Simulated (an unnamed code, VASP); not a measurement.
# SnCl: VASP beside the unnamed code

Aim: how closely do two programs agree when they are given the same cell, functional and k mesh? The cell is taken from a series of runs on this material, whose earlier steps may have relaxed, scaled, displaced or heated it; both programs get it as it stands.

Program: the unnamed code. Level of theory: plane waves, with VASP 6.6.1 beside it; PBEsol. Results are calculated unless marked as measured.

**1. The structure**

The cell holds 4 atoms: 2 Cl and 2 Sn. Its edges and angles: a = 4.831 Å, b = 4.831 Å, c = 35.154 Å, α = 90.0°, β = 90.0°, γ = 120.0°. Vacuum lies along c.

**2. VASP: zone-centre phonons, PBEsol**

Second derivatives magnify differences that forces hide, and they need a tight electronic threshold.

Lines of VASP's logs that name or quote its potential files are left out.

INCAR

```
SYSTEM = SnCl
PREC = Accurate
ENCUT = 500
EDIFF = 1E-08
NELM = 120
ISMEAR = 1
SIGMA = 0.2
LREAL = .FALSE.
ALGO = Normal
GGA = PS
NBANDS = 27
LORBIT = 11
LWAVE = .FALSE.
LCHARG = .FALSE.
ISIF = 2
IBRION = 8
LASPH = .TRUE.
GGA_COMPAT = .FALSE.
NELMDL = -8
KPAR = 2
```

POSCAR

```
SnCl
1.0
    4.8312832055      0.0000000000      0.0000000000
   -2.4156416027      4.1840139888      0.0000000000
    0.0000000000      0.0000000000     35.1535216180
Cl Sn
2 2
Direct
    0.9999999999      1.0000000000      0.1891723980
    0.3333333333      0.6666666666      0.3421186119
    0.9999999999      1.0000000000      0.2560806187
    0.3333333333      0.6666666666      0.2752103913
```

KPOINTS

```
Automatic mesh
0
Gamma
12 12 1
0 0 0
```

Potentials, in the order of the species: Cl and Sn_d (PBE family, release 64).

Launch:

```sh
$ mpirun -np 2 vasp_std
```

Numbers of over 12 decimals in the logs are rounded to 6 here.

What it wrote:

```text
[banner, memory and clock lines left out]
running    2 mpi-ranks, on    1 nodes
 distrk:  each k-point on    1 cores,    2 groups
 distr:  one band on    1 cores,    1 groups

 POSCAR found type information on POSCAR ClSn
 POSCAR found :  2 types and       4 ions
|                                                                             |
|               ----> ADVICE to this user running VASP <----                  |
|                                                                             |
|     You enforced a specific xc type in the INCAR file but a different       |
|     [... a line on the potential file left out ...]
|     I HOPE YOU KNOW WHAT YOU ARE DOING!                                     |
|                                                                             |

 LDA part: xc-table for (Slater+PW92), standard interpolation
 POSCAR, INCAR and KPOINTS ok, starting setup
 FFT: planning ... GRIDC
 FFT: planning ... GRID_SOFT
 FFT: planning ... GRID
 WAVECAR not read
 entering main loop
       N       E                     dE             d eps       ncg     rms          rms(c)
DAV:   1     0.302624614817E+03    0.30262E+03   -0.16756E+04  1346   0.111E+03
DAV:   2     0.362446890572E+02   -0.26638E+03   -0.26091E+03  1290   0.251E+02
DAV:   3    -0.132198578670E+02   -0.49465E+02   -0.49210E+02  1238   0.113E+02
DAV:   4    -0.151293708747E+02   -0.19095E+01   -0.19029E+01  1237   0.282E+01
DAV:   5    -0.151786195740E+02   -0.49249E-01   -0.49234E-01  1478   0.512E+00
DAV:   6    -0.151795746168E+02   -0.95504E-03   -0.95500E-03  1411   0.706E-01
DAV:   7    -0.151795946623E+02   -0.20045E-04   -0.20045E-04  1576   0.902E-02
DAV:   8    -0.151795950301E+02   -0.36785E-06   -0.36694E-06  1488   0.115E-02    0.690E+00
DAV:   9    -0.146684180180E+02    0.51118E+00   -0.79784E-01  1417   0.828E+00    0.451E+00
DAV:  10    -0.146142911739E+02    0.54127E-01   -0.46319E-01  1370   0.490E+00    0.127E+00
DAV:  11    -0.146088519542E+02    0.54392E-02   -0.93985E-02  1341   0.233E+00    0.340E-01
DAV:  12    -0.146097354919E+02   -0.88354E-03   -0.77155E-03  1295   0.475E-01    0.172E-01
DAV:  13    -0.146103475760E+02   -0.61208E-03   -0.23833E-03  1333   0.320E-01    0.869E-02
DAV:  14    -0.146112341709E+02   -0.88659E-03   -0.11524E-03  1134   0.196E-01    0.396E-02
[...]
DAV:  24    -0.146126265997E+02   -0.15380E-05   -0.42730E-09  1070   0.452E-04    0.245E-04
DAV:  25    -0.146126280978E+02   -0.14982E-05   -0.23942E-09   814   0.365E-04    0.700E-05
DAV:  26    -0.146126285958E+02   -0.49802E-06    0.23811E-09   767   0.208E-04    0.692E-05
DAV:  27    -0.146126288093E+02   -0.21345E-06    0.37940E-09   742   0.140E-04    0.427E-05
DAV:  28    -0.146126288711E+02   -0.61861E-07    0.47169E-09   932   0.960E-05    0.949E-06
DAV:  29    -0.146126288982E+02   -0.27021E-07    0.50760E-09   904   0.612E-05    0.231E-05
DAV:  30    -0.146126289160E+02   -0.17812E-07    0.52051E-09   793   0.454E-05    0.104E-05
DAV:  31    -0.146126289231E+02   -0.71814E-08    0.52417E-09   675   0.248E-05
   1 F= -.14612629E+02 E0= -.14612807E+02  d E =0.535698E-03
 Linear response reoptimize wavefunctions to high precision
DAV:   1    -0.146126289283E+02   -0.51077E-08    0.52456E-09   863   0.190E-05
DAV:   2    -0.146126289283E+02    0.00000E+00    0.52616E-09   642   0.983E-06
DAV:   3    -0.146126289283E+02   -0.10914E-10    0.52712E-09   630   0.612E-06
 Linear response DOF=           4
 Linear response progress:
  Degree of freedom:   1/  4
       N       E                     dE             d eps       ncg     rms          rms(c)
RMM:   1    -0.192641075693E+00   -0.19264E+00    0.21685E-02  8322   0.186E+00
RMM:   2    -0.191851510232E+00    0.78957E-03   -0.39104E-03  7036   0.344E-01    0.609E-02
RMM:   3    -0.191898908993E+00   -0.47399E-04   -0.37287E-04  7089   0.115E-01    0.350E-02
RMM:   4    -0.192019873129E+00   -0.12096E-03   -0.93674E-05  7622   0.513E-02    0.119E-02
RMM:   5    -0.192057898436E+00   -0.38025E-04   -0.26092E-06  7487   0.848E-03    0.470E-03
RMM:   6    -0.192061540868E+00   -0.36424E-05   -0.25584E-07  7508   0.285E-03    0.107E-03
RMM:   7    -0.192058441610E+00    0.30993E-05    0.35120E-09  7546   0.109E-03    0.326E-04
RMM:   8    -0.192059702421E+00   -0.12608E-05    0.63731E-09  7265   0.564E-04    0.953E-05
RMM:   9    -0.192059884229E+00   -0.18181E-06    0.26256E-07  8217   0.192E-04    0.462E-05
RMM:  10    -0.192059888295E+00   -0.40669E-08    0.17300E-07  7387   0.110E-04    0.264E-05
RMM:  11    -0.192059921063E+00   -0.32767E-07    0.13350E-07  8155   0.417E-05    0.890E-06
RMM:  12    -0.192059956330E+00   -0.35267E-07    0.93142E-08  7693   0.217E-05    0.288E-06
RMM:  13    -0.192059942505E+00    0.13825E-07    0.12111E-07  7214   0.934E-06    0.171E-06
RMM:  14    -0.192059934898E+00    0.76077E-08    0.12393E-08  6339   0.370E-06    0.633E-07
 first order change of Fermi-energy  -0.49806E-04
 force on displaced ion       1 direction 1 :  -0.250  -0.000  -0.000
 Linear response progress:
  Degree of freedom:   2/  4
       N       E                     dE             d eps       ncg     rms          rms(c)
RMM:   1    -0.216089611078E+00   -0.21609E+00    0.70511E-02  2112   0.238E+00
RMM:   2    -0.213782381324E+00    0.23072E-02   -0.57510E-03  1699   0.520E-01    0.244E-01
RMM:   3    -0.213811145261E+00   -0.28764E-04   -0.11213E-03  1817   0.199E-01    0.104E-01
RMM:   4    -0.213907843526E+00   -0.96698E-04   -0.25832E-04  1921   0.692E-02    0.261E-02
RMM:   5    -0.213830969004E+00    0.76875E-04   -0.42743E-05  1916   0.254E-02    0.119E-02
RMM:   6    -0.213758381706E+00    0.72587E-04   -0.56265E-06  1852   0.103E-02    0.576E-03
RMM:   7    -0.213718710919E+00    0.39671E-04   -0.13187E-05  1890   0.796E-03    0.192E-03
RMM:   8    -0.213711703417E+00    0.70075E-05   -0.13572E-06  1930   0.316E-03    0.677E-04
RMM:   9    -0.213703128255E+00    0.85752E-05   -0.29295E-06  1808   0.186E-03    0.452E-04
RMM:  10    -0.213698818573E+00    0.43097E-05    0.47872E-07  1911   0.132E-03    0.306E-04
RMM:  11    -0.213696498876E+00    0.23197E-05   -0.13477E-06  1992   0.717E-04    0.190E-04
RMM:  12    -0.213695041713E+00    0.14572E-05    0.26081E-07  1786   0.729E-04    0.729E-05
RMM:  13    -0.213695233150E+00   -0.19144E-06   -0.57769E-07  2014   0.306E-04    0.421E-05
RMM:  14    -0.213695162027E+00    0.71123E-07    0.67678E-07  1948   0.227E-04    0.206E-05
RMM:  15    -0.213695085932E+00    0.76095E-07   -0.25444E-07  1946   0.136E-04    0.149E-05
RMM:  16    -0.213695116748E+00   -0.30816E-07    0.17827E-07  1960   0.115E-04    0.765E-06
RMM:  17    -0.213695102156E+00    0.14593E-07    0.11337E-07  1997   0.563E-05    0.504E-06
RMM:  18    -0.213695094224E+00    0.79317E-08   -0.89289E-08  1885   0.438E-05    0.232E-06
 first order change of Fermi-energy   0.16871E+01
 force on displaced ion       1 direction 3 :  -0.000  -0.000 -13.402
 Linear response progress:
  Degree of freedom:   3/  4
       N       E                     dE             d eps       ncg     rms          rms(c)
RMM:   1    -0.212500959105E+00   -0.21250E+00    0.75385E-01  4995   0.117E+01
RMM:   2    -0.219120810584E+00   -0.66199E-02   -0.21338E-02  7118   0.953E-01    0.777E-02
RMM:   3    -0.219212446220E+00   -0.91636E-04   -0.16850E-03  7657   0.254E-01    0.399E-02
RMM:   4    -0.219084073359E+00    0.12837E-03   -0.11930E-04  7726   0.815E-02    0.178E-02
RMM:   5    -0.219040431724E+00    0.43642E-04   -0.24874E-05  7582   0.325E-02    0.347E-03
RMM:   6    -0.219042098254E+00   -0.16665E-05   -0.54374E-06  7840   0.114E-02    0.156E-03
RMM:   7    -0.219045090249E+00   -0.29920E-05   -0.21277E-06  7762   0.467E-03    0.326E-04
RMM:   8    -0.219044266997E+00    0.82325E-06    0.55276E-07  8135   0.198E-03    0.299E-04
RMM:   9    -0.219043756803E+00    0.51019E-06    0.13008E-06  7696   0.107E-03    0.127E-04
RMM:  10    -0.219043921504E+00   -0.16470E-06    0.11971E-07  8346   0.485E-04    0.347E-05
RMM:  11    -0.219043923524E+00   -0.20193E-08    0.25281E-07  8392   0.226E-04    0.189E-05
RMM:  12    -0.219043886848E+00    0.36675E-07    0.14780E-07  8096   0.115E-04    0.104E-05
RMM:  13    -0.219043847120E+00    0.39729E-07    0.21709E-07  8021   0.534E-05    0.248E-06
RMM:  14    -0.219043846186E+00    0.93359E-09    0.59740E-08  8572   0.232E-05    0.162E-06
 first order change of Fermi-energy  -0.26072E-04
 force on displaced ion       3 direction 1 :  -7.055  -0.000   0.000
 Linear response progress:
  Degree of freedom:   4/  4
       N       E                     dE             d eps       ncg     rms          rms(c)
RMM:   1    -0.227570814781E+00   -0.22757E+00    0.76368E-01  1260   0.106E+01
RMM:   2    -0.233804026176E+00   -0.62332E-02   -0.22480E-02  1832   0.105E+00    0.196E-01
RMM:   3    -0.233636316018E+00    0.16771E-03   -0.22455E-03  1884   0.308E-01    0.109E-01
RMM:   4    -0.233447485324E+00    0.18883E-03   -0.11743E-03  2022   0.136E-01    0.272E-02
RMM:   5    -0.233376371225E+00    0.71114E-04   -0.23809E-04  1962   0.516E-02    0.133E-02
RMM:   6    -0.233396303441E+00   -0.19932E-04   -0.27544E-04  1913   0.230E-02    0.590E-03
RMM:   7    -0.233386773401E+00    0.95300E-05   -0.75457E-05  1946   0.125E-02    0.166E-03
RMM:   8    -0.233383847345E+00    0.29261E-05   -0.60629E-05  1937   0.648E-03    0.892E-04
RMM:   9    -0.233380671023E+00    0.31763E-05   -0.22897E-05  1853   0.374E-03    0.463E-04
RMM:  10    -0.233379179768E+00    0.14913E-05   -0.18359E-05  2016   0.216E-03    0.221E-04
RMM:  11    -0.233377734322E+00    0.14454E-05   -0.89291E-06  1942   0.126E-03    0.155E-04
RMM:  12    -0.233376978306E+00    0.75602E-06   -0.91038E-06  1758   0.101E-03    0.823E-05
RMM:  13    -0.233376019974E+00    0.95833E-06   -0.20759E-06  2056   0.485E-04    0.625E-05
RMM:  14    -0.233375756374E+00    0.26360E-06   -0.24530E-06  1987   0.294E-04    0.269E-05
RMM:  15    -0.233375589837E+00    0.16654E-06   -0.14055E-06  1977   0.194E-04    0.186E-05
RMM:  16    -0.233375535951E+00    0.53886E-07   -0.64426E-07  1992   0.119E-04    0.119E-05
RMM:  17    -0.233375513349E+00    0.22602E-07   -0.20961E-07  1973   0.992E-05    0.432E-06
RMM:  18    -0.233375517461E+00   -0.41124E-08   -0.23954E-07  2027   0.508E-05    0.263E-06
RMM:  19    -0.233375496687E+00    0.20774E-07   -0.66149E-08  1872   0.322E-05    0.151E-06
RMM:  20    -0.233375497088E+00   -0.40112E-09   -0.89598E-08  2043   0.151E-05    0.840E-07
 first order change of Fermi-energy  -0.26486E+01
 force on displaced ion       3 direction 3 :  -0.000  -0.000 -14.468
 Linear response finished
```

OUTCAR, selected parts (step 2):

```text
ion  position               nearest neighbor table
   1  1.000  0.000  0.189-   3 2.35
   2  0.333  0.667  0.342-   4 2.35
   3  1.000  0.000  0.256-   1 2.35   4 2.87   4 2.87   4 2.87
   4  0.333  0.667  0.275-   2 2.35   3 2.87   3 2.87   3 2.87

  LATTYP: Found a hexagonal cell.
 ALAT       =     4.8312832055
 C/A-ratio  =     7.2762287208

 Subroutine GETGRP returns: Found 12 space group operations
 (whereof  6 operations were pure point group operations)

The static configuration has the point symmetry C_3v.
 The point group associated with its full space group is D_3d.

 Found     19 irreducible k-points:

   k-points           NKPTS =     19   k-points in BZ     NKDIM =     19   number of bands    NBANDS=     27

   dimension x,y,z NGX =    36 NGY =   36 NGZ =  256
   dimension x,y,z NGXF=    72 NGYF=   72 NGZF=  512

   ENCUT  =  500.0 eV  36.75 Ry    6.06 a.u.   8.81  8.81 64.09*2*pi/ulx,y,z

   NELECT =      42.0000    total number of electrons

 k-points in reciprocal lattice and weights: Automatic mesh
   0.00000000  0.00000000  0.00000000       0.007
   0.08333333 -0.00000000  0.00000000       0.042
   0.16666667  0.00000000  0.00000000       0.042
   0.25000000 -0.00000000  0.00000000       0.042
   0.33333333  0.00000000  0.00000000       0.042
   0.41666667  0.00000000  0.00000000       0.042
   0.50000000 -0.00000000  0.00000000       0.021
   0.08333333  0.08333333  0.00000000       0.042
   0.16666667  0.08333333  0.00000000       0.083
[...]
0.33333333  0.25000000  0.00000000       0.083
   0.33333333  0.33333333  0.00000000       0.014

 average (electrostatic) potential at core
       1 -99.7604       2 -99.7604       3-111.2827       4-111.2827

  Total       -0.0647107     -0.0647107     -0.1196881     -0.0000000     -0.0000000      0.0000000
  in kB       -0.1459024     -0.1459024     -0.2698591     -0.0000000     -0.0000000      0.0000000
  external PRESSURE =      -0.1872213 kB  Pullay stress =       0.0000000 kB

  energy-cutoff  :      500.00
  volume of cell :      710.60
      direct lattice vectors                 reciprocal lattice vectors
     4.831283206  0.000000000  0.000000000     0.206984347  0.119502469  0.000000000
    -2.415641603  4.184013989  0.000000000     0.000000000  0.239004937  0.000000000
     0.000000000  0.000000000 35.153521618     0.000000000  0.000000000  0.028446652

 POSITION                                       TOTAL-FORCE (eV/Angst)
 -----------------------------------------------------------------------------------
      4.83128      0.00000      6.65008        -0.000000     -0.000000      0.014479
      0.00000      2.78934     12.02667         0.000000      0.000000     -0.014479
      4.83128      0.00000      9.00214         0.000000     -0.000000     -0.011521
      0.00000      2.78934      9.67461        -0.000000      0.000000      0.011521
 -----------------------------------------------------------------------------------
    total drift:                                0.000001      0.000000      0.000002

 Eigenvectors and eigenvalues of the dynamical matrix
 ----------------------------------------------------

   1 f  =   11.039130 THz    69.360899 2PiTHz  368.225740 cm-1    45.654153 meV
             X         Y         Z           dx          dy          dz
      4.831283  0.000000  6.650076    -0.000000    0.000000    0.620783
      0.000000  2.789343 12.026674     0.000000   -0.000000    0.620783
      4.831283  0.000000  9.002136     0.000000   -0.000000   -0.338568
      0.000000  2.789343  9.674614    -0.000000    0.000000   -0.338568

   2 f  =   10.652760 THz    66.933268 2PiTHz  355.337841 cm-1    44.056258 meV
             X         Y         Z           dx          dy          dz
      4.831283  0.000000  6.650076    -0.000000   -0.000000    0.625873
      0.000000  2.789343 12.026674     0.000000    0.000000   -0.625873
      4.831283  0.000000  9.002136     0.000000    0.000000   -0.329065
      0.000000  2.789343  9.674614    -0.000000   -0.000000    0.329065

   3 f  =    5.414450 THz    34.019993 2PiTHz  180.606614 cm-1    22.392356 meV
             X         Y         Z           dx          dy          dz
      4.831283  0.000000  6.650076     0.076216    0.036566   -0.000000
      0.000000  2.789343 12.026674    -0.076216   -0.036566   -0.000000
      4.831283  0.000000  9.002136    -0.632957   -0.303677   -0.000000
      0.000000  2.789343  9.674614     0.632957    0.303677    0.000000

   4 f  =    5.414450 THz    34.019993 2PiTHz  180.606614 cm-1    22.392356 meV
             X         Y         Z           dx          dy          dz
      4.831283  0.000000  6.650076     0.036566   -0.076216    0.000000
      0.000000  2.789343 12.026674    -0.036566    0.076216    0.000000
      4.831283  0.000000  9.002136    -0.303677    0.632957   -0.000000
      0.000000  2.789343  9.674614     0.303677   -0.632957   -0.000000

   5 f  =    3.001500 THz    18.858981 2PiTHz  100.119266 cm-1    12.413201 meV
             X         Y         Z           dx          dy          dz
      4.831283  0.000000  6.650076     0.000000    0.000000    0.329065
      0.000000  2.789343 12.026674    -0.000000   -0.000000   -0.329065
      4.831283  0.000000  9.002136    -0.000000   -0.000000    0.625873
      0.000000  2.789343  9.674614    -0.000000   -0.000000   -0.625873

   6 f  =    1.576681 THz     9.906578 2PiTHz   52.592411 cm-1     6.520625 meV
             X         Y         Z           dx          dy          dz
      4.831283  0.000000  6.650076     0.632958    0.303674    0.000000
      0.000000  2.789343 12.026674    -0.632958   -0.303674    0.000000
      4.831283  0.000000  9.002136     0.076216    0.036566    0.000000
      0.000000  2.789343  9.674614    -0.076216   -0.036566    0.000000

   7 f  =    1.576681 THz     9.906578 2PiTHz   52.592411 cm-1     6.520625 meV
             X         Y         Z           dx          dy          dz
      4.831283  0.000000  6.650076     0.303674   -0.632958    0.000000
      0.000000  2.789343 12.026674    -0.303674    0.632958    0.000000
      4.831283  0.000000  9.002136     0.036566   -0.076216    0.000000
      0.000000  2.789343  9.674614    -0.036566    0.076216    0.000000

   8 f  =    0.834564 THz     5.243720 2PiTHz   27.838059 cm-1     3.451478 meV
             X         Y         Z           dx          dy          dz
      4.831283  0.000000  6.650076    -0.579815   -0.278201   -0.000000
      0.000000  2.789343 12.026674    -0.579815   -0.278201   -0.000000
      4.831283  0.000000  9.002136     0.265042    0.127170   -0.000000
      0.000000  2.789343  9.674614     0.265042    0.127170   -0.000000

   9 f  =    0.834564 THz     5.243720 2PiTHz   27.838059 cm-1     3.451478 meV
             X         Y         Z           dx          dy          dz
      4.831283  0.000000  6.650076     0.278201   -0.579815    0.000000
      0.000000  2.789343 12.026674     0.278201   -0.579815    0.000000
      4.831283  0.000000  9.002136    -0.127170    0.265042    0.000000
      0.000000  2.789343  9.674614    -0.127170    0.265042    0.000000

  10 f/i=    0.009379 THz     0.058928 2PiTHz    0.312837 cm-1     0.038787 meV
             X         Y         Z           dx          dy          dz
      4.831283  0.000000  6.650076    -0.000000    0.000000    0.338568
      0.000000  2.789343 12.026674    -0.000000    0.000000    0.338568
      4.831283  0.000000  9.002136    -0.000000    0.000000    0.620783
      0.000000  2.789343  9.674614    -0.000000    0.000000    0.620783

  11 f/i=    0.059682 THz     0.374990 2PiTHz    1.990761 cm-1     0.246823 meV
             X         Y         Z           dx          dy          dz
      4.831283  0.000000  6.650076     0.135802   -0.260724    0.000000
      0.000000  2.789343 12.026674     0.135802   -0.260724    0.000000
      4.831283  0.000000  9.002136     0.297086   -0.570369    0.000000
      0.000000  2.789343  9.674614     0.297086   -0.570369    0.000000

  12 f/i=    0.059682 THz     0.374990 2PiTHz    1.990761 cm-1     0.246823 meV
             X         Y         Z           dx          dy          dz
      4.831283  0.000000  6.650076     0.260724    0.135802    0.000000
      0.000000  2.789343 12.026674     0.260724    0.135802    0.000000
      4.831283  0.000000  9.002136     0.570369    0.297086    0.000000
      0.000000  2.789343  9.674614     0.570369    0.297086    0.000000

 ELASTIC MODULI CONTR FROM IONIC RELAXATION (kBar)
 Direction    XX          YY          ZZ          XY          YZ          ZX
 --------------------------------------------------------------------------------
 XX         -25.1678      8.9240     -3.7090     -0.0000      8.1341      0.0000
 YY           8.9240    -25.1678     -3.7090     -0.0000     -8.1341     -0.0000
 ZZ          -3.7090     -3.7090   -342.1303     -0.0000      0.0000      0.0000
 XY          -0.0000     -0.0000     -0.0000    -17.0459     -0.0000     10.6459
 YZ           8.1341     -8.1341      0.0000     -0.0000    -12.2872     -0.0000
 ZX           0.0000     -0.0000      0.0000     10.6459     -0.0000    -19.1401
 --------------------------------------------------------------------------------
```

[end of part 1 of 2]

[Lines on the potential files, build, host, timing and source positions are cut from VASP's logs without a mark.]

[Logs are printed without paths, hosts, clocks, repeated set-up lines and the standing remarks that a program may print on its own settings, such as how far it seeks lower states.]

[Hosts, paths, dates, database ids (printed as entryN), source tags and the programs' standing remarks are cut or masked in the printed files.]

[VASP runs that did not converge can be left out without a line of their own.]
